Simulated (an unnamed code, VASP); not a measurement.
# SiTe2 in two plane-wave programs, part 2 of 2

Aim: how closely do two programs agree when they are given the same cell, functional and k mesh? The cell is generated by rule, not measured, and may not be a known phase. The cell is taken from a series of runs on this material, whose earlier steps may have relaxed, scaled, displaced or heated it; both programs get it as it stands.

VASP 6.6.1 and the unnamed code.

So far. Step 2 (VASP: single point, r2SCAN, pair 1): The run ends at a pressure of 0.06 GPa, with forces up to 0.054 eV/Å. Step 3 (unnamed code: single point, r2SCAN, pair 1): The run ends at a pressure of 0.03 GPa, with forces up to 0.055 eV/Å.

## 5. VASP: single point, r2SCAN, pair 2

Level of this step: r2SCAN; plane waves and PAW (Si, Te); invented cell (VASP).

With cell and atoms fixed, the geometry can't cause a difference; cores, projectors, grids and the points listed under the comparison can.

INCAR reads:

```
SYSTEM = SiTe2
PREC = Accurate
ENCUT = 550
EDIFF = 1E-06
NELM = 120
ISMEAR = 1
SIGMA = 0.2
LREAL = .FALSE.
ALGO = Normal
METAGGA = R2SCAN
LASPH = .TRUE.
NBANDS = 22
LORBIT = 11
LWAVE = .FALSE.
LCHARG = .FALSE.
ISIF = 2
GGA_COMPAT = .FALSE.
LMIXTAU = .TRUE.
KPAR = 2
```

POSCAR reads:

```
SiTe2
1.0
    6.4836180842      0.0000000000      0.0000000000
    0.0000000000      6.4836180842      0.0000000000
    0.0000000000      0.0000000000      4.0218749053
Si Te
2 4
Direct
    0.9923041880      0.0076958120      0.0000000000
    0.4847315267      0.5152684733      0.5000000000
    0.3069668970      0.2970472431      0.0000000000
    0.7029527569      0.6930331030      0.0000000000
    0.7995744842      0.2004255158      0.5000000000
    0.1955603442      0.8044396558      0.5000000000
```

KPOINTS reads:

```
Automatic mesh
0
Gamma
6 6 12
0 0 0
```

PAW data sets: Si and Te (PBE family, release 64).

Started as:

```bash
$ mpirun -np 2 vasp_std
```

Numbers of over 12 decimals in the logs are rounded to 6 here.

The log of the run:

```text
[banner, memory and clock lines left out]
running    2 mpi-ranks, on    1 nodes
[...]
[... a notice as in an earlier step ...]

 LDA part: xc-table for (None), standard interpolation
 POSCAR, INCAR and KPOINTS ok, starting setup
[...]
entering main loop
       N       E                     dE             d eps       ncg     rms          rms(c)
DAV:   1     0.419776433260E+02    0.41978E+02   -0.12587E+04  4004   0.126E+03
DAV:   2    -0.111806977346E+03   -0.15378E+03   -0.14655E+03  5192   0.179E+02
DAV:   3    -0.122387654563E+03   -0.10581E+02   -0.10197E+02  4954   0.491E+01
DAV:   4    -0.122629037945E+03   -0.24138E+00   -0.24008E+00  5008   0.858E+00
[...]
DAV:  18    -0.117580768132E+03   -0.13120E-04   -0.52087E-06  4310   0.216E-02    0.838E-03
DAV:  19    -0.117580769409E+03   -0.12773E-05   -0.59773E-07  2296   0.704E-03    0.544E-03
DAV:  20    -0.117580769407E+03    0.25091E-08   -0.83430E-08  2194   0.215E-03
   1 F= -.11758077E+03 E0= -.11758062E+03  d E =-.455293E-03
```

From OUTCAR (step 5):

```text
  Total        0.2176393      0.2176393     -0.0124484     -0.3984754      0.0000000      0.0000000
  in kB        2.0624551      2.0624551     -0.1179666     -3.7761448      0.0000000      0.0000000
  external PRESSURE =       1.3356479 kB  Pullay stress =       0.0000000 kB

 POSITION                                       TOTAL-FORCE (eV/Angst)
 -----------------------------------------------------------------------------------
      6.43372      0.04990      0.00000        -0.015629      0.015629      0.000000
      3.14281      3.34080      2.01094        -0.003947      0.003947      0.000000
      1.99026      1.92594      0.00000         0.079580     -0.043614      0.000000
      4.55768      4.49336      0.00000         0.043614     -0.079580      0.000000
      5.18414      1.29948      2.01094        -0.005364      0.005364      0.000000
      1.26794      5.21568      2.01094        -0.098254      0.098254      0.000000
 -----------------------------------------------------------------------------------
    total drift:                                0.000056     -0.000056      0.000000

  FREE ENERGIE OF THE ION-ELECTRON SYSTEM (eV)
  ---------------------------------------------------
  free  energy   TOTEN  =      -117.5807694068 eV

  energy  without entropy=     -117.5803141134  energy(sigma->0) =     -117.58061764

[... 2 parts as in an earlier step ...]

[... 1 further part left out ...]
[key lines of the parts left out:]
E-fermi :   6.0003
```

The run ends at a pressure of 0.13 GPa, with forces up to 0.14 eV/Å.

## 6. The unnamed code: single point, r2SCAN, pair 2

The same cell, functional, mesh and smearing now go to the unnamed code, which takes its cutoff from its data sets.

The cell is taken from a series of runs on this material, whose earlier steps may have relaxed, scaled, displaced or heated it; both programs get it as it stands.

input.yaml reads:

```yaml
crystal:
  lattice:
    - [6.4836180842, 0.0, 0.0]
    - [0.0, 6.4836180842, 0.0]
    - [0.0, 0.0, 4.0218749053]
  atoms:
    - { symbol: Si, position: [-0.007695812, 0.007695812, 0.0] }
    - { symbol: Si, position: [0.4847315267, 0.5152684733, 0.5] }
    - { symbol: Te, position: [0.306966897, 0.2970472431, 0.0] }
    - { symbol: Te, position: [0.7029527569, 0.693033103, 0.0] }
    - { symbol: Te, position: [0.7995744842, 0.2004255158, 0.5] }
    - { symbol: Te, position: [0.1955603442, 0.8044396558, 0.5] }
kpoints:
  mp_grid: { grid: [6, 6, 12] }
hamiltonian:
  xc: r2scan
scf:
  occupations: { method: methfessel_paxton, width: 0.2 }
output:
  forces: true
  stress: true
  eigenvalues: true
```

Started as:

```bash
$ dft run input.yaml --threads 8 --pin off --max-ram 14336MiB --backend cpu --events-out ev --progress --plain --runs-dir out
```

The log of the run:

```text
[...]
Crystal: 6 atoms, lattice volume = 169.069 Å³
Basis set: ecut = 500 eV, 4307 PW (Γ), exchange–correlation on 192×192×120 points (64 copies of the dense FFT grid, shifted against one another)
Bands: 44, of which v1, the nominal top of the filled ones, is band 36 counted from 1 (35 counted from 0)
Symmetry: 4 space group operations
[...]
k-point 0: bands = [... 32 lower, 7.3538, 7.3681, 8.3962, 8.4409, 8.8443, 9.2707, 10.4689, 10.4696, ... 4 higher]
  k-point 1: bands = [... 32 lower, 6.8505, 7.7391, 8.4807, 8.4980, 9.1680, 9.2441, 10.7748, 10.7883, ... 4 higher]
  k-point 2: bands = [... 32 lower, 5.9419, 8.2798, 8.3223, 8.4584, 8.8543, 10.1879, 11.0764, 11.3887, ... 4 higher]
  k-point 90: bands = [... 32 lower, 7.1699, 7.2012, 7.6166, 7.6188, 8.2057, 8.2400, 11.7846, 11.8224, ... 4 higher]
[key lines of the parts left out:]
SCF converged after 8 iterations
Free energy (F): -29255.812473 eV
Fermi energy:    8.350028 eV
P = ⅓ Tr σ = 0.1023 GPa (1.023 kbar)
```

Run time: 25 s. Hardware: 8 threads of Arm Neoverse N1, shared host; peak memory 1.2 GiB.

The run ends at a pressure of 0.10 GPa, with forces up to 0.14 eV/Å.

## 7. Differences

What differs besides the data sets and the points named for the pairs above, as far as they apply: the data sets hold 72 valence electrons in the unnamed code (on its default PAW (the set named soft_2) files) and 32 in VASP. Total energies have different zeros and are not compared.

The two programs side by side:

| quantity | unnamed code | VASP | difference |
| --- | --- | --- | --- |
| pressure (GPa) | 0.10 | 0.13 | -0.03 |

Forces (eV/Å; atoms numbered as in POSCAR):

| atom | unnamed code x, y, z | VASP x, y, z |
| --- | --- | --- |
| Si1 | -0.019, 0.019, 0.000 | -0.016, 0.016, 0.000 |
| Si2 | -0.009, 0.009, 0.000 | -0.004, 0.004, 0.000 |
| Te3 | 0.083, -0.040, 0.000 | 0.080, -0.044, 0.000 |
| Te4 | 0.040, -0.083, 0.000 | 0.044, -0.080, 0.000 |
| Te5 | 0.002, -0.002, 0.000 | -0.005, 0.005, 0.000 |
| Te6 | -0.098, 0.098, 0.000 | -0.098, 0.098, 0.000 |

The forces differ by 3.7 meV/Å r.m.s., which is 8.2 % of the r.m.s. force of 0.045 eV/Å (both taken over all components).

## 8. Results

| Quantity | Value |
| --- | --- |
| difference in pressure (single point, r2SCAN, pair 1) | -0.029 GPa |
| r.m.s. force difference (single point, r2SCAN, pair 2) | 3.7 meV/Å |

**Reading.** The r.m.s. force difference is 3.7 meV/Å (single point, r2SCAN, pair 2), within the 12 meV/Å picked in this series as the mark of a large difference. The data sets hold unlike numbers of valence electrons (72 in the unnamed code and 32 in VASP), so part of the differences may come from the potentials. Such differences can come from data sets, numerical settings and the points named under the comparisons, not from the functional's error against experiment.

[Lines on the potential files, build, host, timing and source positions are cut from VASP's logs without a mark.]

[Logs are printed without paths, hosts, clocks, repeated set-up lines and the standing remarks that a program may print on its own settings, such as how far it seeks lower states.]

[Hosts, paths, dates, database ids (printed as entryN), source tags and the programs' standing remarks are cut or masked in the printed files.]

[VASP runs that did not converge can be left out without a line of their own.]
